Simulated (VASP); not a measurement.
An input for Quantum ESPRESSO's pw.x (written as the equivalent of a VASP run, and not itself run):

```
&CONTROL
  calculation = 'relax'
  pseudo_dir = './pseudo'
  outdir = './out'
  tprnfor = .true.
  tstress = .true.
  nstep = 30
  forc_conv_thr = 0.00039
/
&SYSTEM
  ibrav = 0
  nat = 3
  ntyp = 2
  ecutwfc = 76
  occupations = 'smearing'
  smearing = 'methfessel-paxton'
  degauss = 0.00735
  input_dft = 'pbe'
/
&ELECTRONS
  conv_thr = 7.3e-09
  electron_maxstep = 100
/
&IONS
/
ATOMIC_SPECIES
  Al 26.982 Al.upf
  Au 196.967 Au.upf
CELL_PARAMETERS angstrom
    -0.0605584    3.0279176    3.0279176
     2.9673593    0.0000000    2.9673593
     3.0279176    3.0279176   -0.0605584
ATOMIC_POSITIONS crystal
  Al   0.2500000  0.2500000  0.2500000
  Al   0.7500000  0.7500000  0.7500000
  Au   0.0000000  0.0000000  0.0000000
K_POINTS automatic
  8 8 8 0 0 0
```

Question: Translate this input to VASP (INCAR, KPOINTS, POSCAR, choice of POTCAR).

Answer: This is not unique; one that fits is 
### INCAR
```
SYSTEM = AuAl2
PREC = Accurate
ENCUT = 480
EDIFF = 1E-7
NELM = 100
ALGO = Normal
LREAL = .FALSE.
LASPH = .TRUE.
ISMEAR = 1
SIGMA = 0.1
GGA = PE
LMAXMIX = 6
LWAVE = .FALSE.
LCHARG = .FALSE.
ISIF = 2
IBRION = 2
NSW = 30
EDIFFG = -0.01
```

### KPOINTS
```
Automatic mesh
0
Gamma
8 8 8
0 0 0
```

### POSCAR
```
AuAl2
1.0
 -0.0605583529   3.0279176444   3.0279176444
  2.9673592915   0.0000000000   2.9673592915
  3.0279176444   3.0279176444  -0.0605583529
Al Au
2 1
Cartesian
  1.4836796458   1.5139588222   1.4836796457
  4.4510389372   4.5418764666   4.4510389372
  0.0000000000   0.0000000000   0.0000000000
```

POTCAR, in this order: Al Au (PBE.64 set). Program: vasp_std.

Limits of the translation: the potentials are each code's own (VASP's PAW set, PseudoDojo norm-conserving files in pw.x), so ENCUT and ecutwfc are chosen apart and not converted; conv_thr bounds pw.x's estimated SCF error, while EDIFF bounds the energy change between steps; forc_conv_thr acts on force components and is met together with etot_conv_thr.

The compound is AuAl2 in the fluorite structure. This cell was strained or had an atom moved on purpose. Symmetry was kept, so distortions that lower it aren't found.
